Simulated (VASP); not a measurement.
# Al3InN4 (P1) in VASP: relaxation of cell and atoms with PBE

Aim: the relaxation of cell and atoms of Al3InN4 with PBE.

Program: VASP 6.6.1. These are calculated values, not measurements. Logs are shortened: lines on timing, memory, paths and dates and some standing lists are left out, and cuts for length are marked.

## Step 1: The crystal as given

The typed cell holds 16 atoms: a = 6.367 Å, b = 5.559 Å, c = 5.158 Å, α = 90.11°, β = 90.51°, γ = 90.34°.

The cell was built by a generator and needn't be a form met in nature.

## Step 2: Relaxation of cell and atoms, PBE

INCAR

```
ALGO     = Fast           # electronic algorithm
EDIFF    = 1E-5           # SCF threshold, eV
EDIFFG   = -0.03          # ionic threshold
ENCUT    = 520            # plane-wave cutoff, eV
GGA      = PE             # functional
IBRION   = 2              # ionic algorithm
ISIF     = 3              # what is computed and relaxed
ISMEAR   = 0              # smearing method
ISYM     = 0            
KPAR     = 2            
LASPH    = True           # aspherical terms in the spheres
LCHARG   = False          # write CHGCAR
LREAL    = Auto         
LWAVE    = False          # write WAVECAR
NELM     = 80             # most SCF steps
NSW      = 110            # ionic steps
PREC     = Normal         # precision mode
SIGMA    = 0.05           # smearing width, eV
```

KPOINTS

```
k-points
0
Gamma
  3 3 4
```

POSCAR

```
Al3InN4
1.0
    6.3665384000     -0.0189460200     -0.0284944200
   -0.0163761800      5.5585241700     -0.0055830800
   -0.0230271700     -0.0052198800      5.1575407000
Al In N
6 2 8
Direct
    0.9910412200      0.1521128000      0.4707444800
    0.2408766100      0.6582232500      0.5024670800
    0.7565487600      0.6703271300      0.4727083000
    0.5006535000      0.7978309900      0.0063387000
    0.7624386000      0.3457944600      0.0466105800
    0.2313846600      0.3421922500      0.9884181000
    0.4934151200      0.1722744400      0.5006127000
    0.0178032200      0.8404851100      0.9790071500
    0.9987877400      0.1916324600      0.8563818600
    0.3012381100      0.6218906000      0.8823277500
    0.7092491600      0.6440762300      0.8798719600
    0.0129140300      0.8744037700      0.4034149500
    0.4881093500      0.7983060000      0.3883166400
    0.7697328700      0.3469345300      0.3823149200
    0.2121158200      0.3437047800      0.3400175700
    0.5264140400      0.1980592900      0.9199630200
```

Potentials or basis: VASP PAW PBE potentials, release 64 (Al, In_d, N).

Command:

```console
$ cat potpaw_PBE.64/Al/POTCAR potpaw_PBE.64/In_d/POTCAR potpaw_PBE.64/N/POTCAR > POTCAR
$ mpirun -np 2 vasp_std > vasp.out
```

OUTCAR:

```text
EDIFF = 1E-5
   EDIFFG = -0.03
   ENCUT = 520
   GGA = PE
   IBRION = 2
   ISIF = 3
   ISMEAR = 0
   ISYM = 0
   LASPH = True
   LREAL = Auto
   NELM = 80
   NSW = 110
   PREC = Normal

 ion  position               nearest neighbor table
   1  0.991  0.152  0.471-  12 1.59  14 1.84  15 1.89   9 2.00   5 2.83   3 3.06   8 3.07   6 3.12
                             8 3.15   7 3.18   2 3.18   7 3.20   2 3.23   6 3.24   3 3.25
   2  0.241  0.658  0.502-  13 1.85  15 1.94  12 1.95  10 2.00   8 3.03   6 3.06   3 3.09   7 3.15
                             4 3.15   4 3.16   6 3.18   1 3.18   8 3.21   1 3.23   7 3.27   3 3.29
   3  0.757  0.670  0.473-  14 1.86  13 1.90  12 2.02  11 2.13   5 2.84   4 2.98   1 3.06   2 3.09
                             8 3.20   8 3.22   7 3.23   1 3.25   7 3.27   2 3.29   4 3.29
   4  0.501  0.798  0.006-  10 1.72  11 1.72  13 1.97  16 2.27   3 2.98   5 3.03   6 3.05   8 3.09
                             2 3.15   2 3.16   7 3.29   3 3.29   8 3.30   7 3.34
   5  0.762  0.346  0.047-  14 1.73  16 1.82  11 1.90   9 2.00   1 2.83   3 2.84   6 3.00   4 3.03
                             7 3.07   8 3.21   8 3.27   7 3.42
   6  0.231  0.342  0.988-  10 1.71  15 1.82   9 1.82  16 2.08   5 3.00   4 3.05   2 3.06   8 3.09
                             8 3.10   1 3.12   7 3.18   2 3.18   1 3.24   7 3.26
   7  0.493  0.172  0.501-  14 2.10  13 2.16  16 2.18  15 2.19   5 3.07   2 3.15   1 3.18   6 3.18
                             1 3.20   3 3.23   6 3.26   3 3.27   2 3.27   4 3.29   4 3.34   5 3.42
   8  0.018  0.840  0.979-   9 2.06  12 2.20  10 2.24  11 2.29   2 3.03   1 3.07   4 3.09   6 3.09
                             6 3.10   1 3.15   3 3.20   5 3.21   2 3.21   3 3.22   5 3.27   4 3.30
   9  0.999  0.192  0.856-   6 1.82   5 2.00   1 2.00   8 2.06
  10  0.301  0.622  0.882-   6 1.71   4 1.72   2 2.00   8 2.24
  11  0.709  0.644  0.880-   4 1.72   5 1.90   3 2.13   8 2.29
  12  0.013  0.874  0.403-   1 1.59   2 1.95   3 2.02   8 2.20
  13  0.488  0.798  0.388-   2 1.85   3 1.90   4 1.97   7 2.16
  14  0.770  0.347  0.382-   5 1.73   1 1.84   3 1.86   7 2.10
  15  0.212  0.344  0.340-   6 1.82   1 1.89   2 1.94   7 2.19
  16  0.526  0.198  0.920-   5 1.82   6 2.08   7 2.18   4 2.27

IMPORTANT INFORMATION: All symmetrisations will be switched off!
NOSYMM: (Re-)initialisation of all symmetry stuff for point group C_1.

----------------------------------------------------------------------------------------

                                     Primitive cell

  volume of cell :     182.5125

  direct lattice vectors                    reciprocal lattice vectors
     6.366538400 -0.018946020 -0.028494420     0.157075747  0.000463472  0.000701774
    -0.016376180  5.558524170 -0.005583080     0.000536202  0.179905633  0.000184474
    -0.023027170 -0.005219880  5.157540700     0.000868394  0.000197310  0.193894937

  length of vectors
     6.366630355  5.558551097  5.157594747     0.157077999  0.179906527  0.193896982

  position of ions in fractional coordinates (direct lattice)
     0.991041220  0.152112800  0.470744480
     0.240876610  0.658223250  0.502467080
     0.756548760  0.670327130  0.472708300
     0.500653500  0.797830990  0.006338700
     0.762438600  0.345794460  0.046610580
     0.231384660  0.342192250  0.988418100
[... 8 lines left out ...]
     0.212115820  0.343704780  0.340017570
[... 105 lines left out ...]
     AMIX     =   0.40;   BMIX     =  1.00
     AMIX_MAG =   1.60;   BMIX_MAG =  1.00
  volume/ion in A,a.u.               =      11.41        76.98
  Fermi-wavevector in a.u.,A,eV,Ry     =   1.263971  2.388559 21.736972  1.597622
  Thomas-Fermi vector in A             =   2.397300
   LORBIT       =      0    0 simple, 1 ext, 2 COOP (PROOUT), +10 PAW based schemes
   GGA     = PE    functional components
   LHFCALC =     F    Hartree Fock is set to
   AEXX    =    0.0000 exact exchange contribution
   IVDW    =     0    specifies the selected vdW correction
   LEPSILON=     F    determine dielectric tensor
   LRPA    =     F    only Hartree local field effects (RPA)
 conjugate gradient relaxation of ions
 non-spin polarized calculation
 RMM-DIIS sequential band-by-band and
 Gauss-broadening in eV      SIGMA  =   0.05
  energy-cutoff  :      520.00
  volume of cell :      182.51
 maximum number of plane-waves:      4947
   NGX = 23   NGY = 21   NGZ = 19

--------------------------------------- Ionic step        1  -------------------------------------------

 number of electron      83.9999989 magnetization

 Free energy of the ion-electron system (eV)
  ---------------------------------------------------
  ext. energy  EPLUGINS =         0.00000000
  ---------------------------------------------------
  free energy    TOTEN  =      -105.40293306 eV

  energy without entropy =     -105.40293306  energy(sigma->0) =     -105.40293306

------------------------ aborting loop because EDIFF is reached ----------------------------------------

  FORCE on cell =-STRESS in cart. coord.  units (eV):
  Direction    XX          YY          ZZ          XY          YZ          ZX
  --------------------------------------------------------------------------------------
  -------------------------------------------------------------------------------------
  Total       12.6458667     23.4678854      9.4604563      2.0149328      1.8838081     -0.5212442
  in kB      111.0111482    206.0117327     83.0481728     17.6879934     16.5369210     -4.5757181
  external PRESSURE =     133.3570179 kB  Pullay stress =       0.0000000 kB
[... 131 lines left out ...]
  FREE ENERGIE OF THE ION-ELECTRON SYSTEM (eV)
  ---------------------------------------------------
  free  energy   TOTEN  =      -109.0125815442 eV

  energy  without entropy=     -109.0125815442  energy(sigma->0) =     -109.01258154

[... ionic steps 4 to 16 ...]

--------------------------------------- Ionic step       17  -------------------------------------------

 number of electron      84.0000003 magnetization

------------------------ aborting loop because EDIFF is reached ----------------------------------------
[... 95 lines left out ...]
--------------------------------------- Ionic step       19  -------------------------------------------

 number of electron      84.0000000 magnetization

 Free energy of the ion-electron system (eV)
  ---------------------------------------------------
  ext. energy  EPLUGINS =         0.00000000
  ---------------------------------------------------
  free energy    TOTEN  =      -110.35210539 eV

  energy without entropy =     -110.35210539  energy(sigma->0) =     -110.35210539

 E-fermi :   6.2811     XC(G=0): -10.8503

 val. band max:        6.0502338061   @ k =   0.0000   0.0000   0.0000
 cond. band min:       8.5729972986   @ k =   0.0000   0.0000   0.0000
 fundamental gap:      2.5227634925
 Fermi energy:         6.2811440299

 k-point     1 :       0.0000    0.0000    0.0000
  band No.  band energies     occupation
      1      -8.7168      2.00000
      2      -7.8733      2.00000
      3      -7.7890      2.00000
      4      -7.7741      2.00000
      5      -7.5217      2.00000
      6      -7.5056      2.00000
[... 1058 lines left out ...]
  FREE ENERGIE OF THE ION-ELECTRON SYSTEM (eV)
  ---------------------------------------------------
  free  energy   TOTEN  =      -110.3521053907 eV

  energy  without entropy=     -110.3521053907  energy(sigma->0) =     -110.35210539

 reached required accuracy - stopping structural energy minimisation
```

Wall time 3.9 min (2 MPI ranks of Intel Xeon 6975P-C (Granite Rapids), shared host); peak memory 0.26 GiB.

Results:

```
Free energy                            : -110.3521 eV
Relaxed volume                         : 11.78 Å³/atom
Relaxed cell                           : a = 6.463 Å, b = 5.588 Å, c = 5.221 Å, α = 90.01°, β = 90.00°, γ = 90.01°
Space group after relaxing (to 0.05 Å) : Pmn2_1 (No. 31)
Energy gained by relaxing              : 309.3 meV/atom
Ionic steps                            : 19
Pressure after relaxing                : 0.1 GPa
Largest force after relaxing           : 0.028 eV/Å
Band gap on the k mesh                 : 2.52 eV, direct
```

Forces in eV/Å, atoms in the order of the input:
```
Al   0.002  0.004 -0.014
Al  -0.003 -0.011 -0.006
Al  -0.009 -0.003  0.014
Al  -0.023  0.008  0.006
Al   0.004  0.000  0.013
Al  -0.006 -0.002  0.016
In   0.015 -0.006 -0.003
In  -0.005 -0.001  0.000
N   -0.004  0.001  0.007
N    0.001  0.000  0.002
N    0.008  0.000 -0.012
N   -0.003  0.000 -0.002
N    0.001  0.016  0.004
N    0.009  0.000 -0.019
N    0.017 -0.011 -0.019
N   -0.003  0.004  0.012
```

The path:
```
step  energy change (eV)  largest force (eV/Å)  pressure (GPa)  volume (Å³)
   1              0.0000                9.6009           13.34       182.51
   2             -1.8972                3.9836           -9.46       208.65
   3             -3.6096                2.5022           -3.61       194.72
   4             -4.5697                1.2383           -1.23       190.56
   5             -4.5727                1.3176           -1.01       190.31
   6             -4.8532                0.5622            1.02       187.66
   7             -4.8540                0.5594            1.15       187.52
   8             -4.9085                0.3128           -0.51       189.26
   9             -4.9091                0.3289           -0.77       189.47
  10             -4.9304                0.2395            0.02       188.59
  11             -4.9330                0.2358            0.43       188.19
  12             -4.9438                0.1022            0.00       188.64
  13             -4.9445                0.1240           -0.04       188.76
  14             -4.9445                0.1370           -0.14       188.81
  15             -4.9475                0.0875           -0.02       188.67
  16             -4.9476                0.0950            0.05       188.65
  17             -4.9487                0.0458            0.02       188.71
  18             -4.9488                0.0486           -0.08       188.72
  19             -4.9492                0.0278            0.12       188.55
```

Final structure:
```
CELL_PARAMETERS angstrom
6.46339 -0.00050 0.00041
-0.00025 5.58770 -0.00095
0.00001 -0.00045 5.22072
ATOMIC_POSITIONS crystal
Al 0.00038 0.17898 0.50025
Al 0.25025 0.66258 0.49988
Al 0.75166 0.66241 0.49971
Al 0.50131 0.82069 0.99976
Al 0.75010 0.33732 0.99967
Al 0.25154 0.33745 0.99966
In 0.50000 0.16340 0.49675
In 0.00129 0.83647 0.99734
N 0.00083 0.20344 0.86562
N 0.27309 0.65201 0.86407
N 0.72915 0.65199 0.86422
N 0.00093 0.84209 0.41954
N 0.50091 0.79610 0.36540
N 0.77233 0.34760 0.36435
N 0.22815 0.34807 0.36419
N 0.50079 0.15765 0.91912
```

Levels at points of the mesh, in eV from the valence-band top:
```tsv
k point	band 40	band 41	band 42	band 43	band 44	band 45
(0.00, 0.00, 0.00)	-0.11	-0.03	0.00	2.52	4.64	5.38
(0.00, 0.00, 0.50)	-0.37	-0.24	-0.23	4.37	4.37	5.21
```

Caveat: spin-orbit coupling is left out, which moves the levels of the heavy elements.
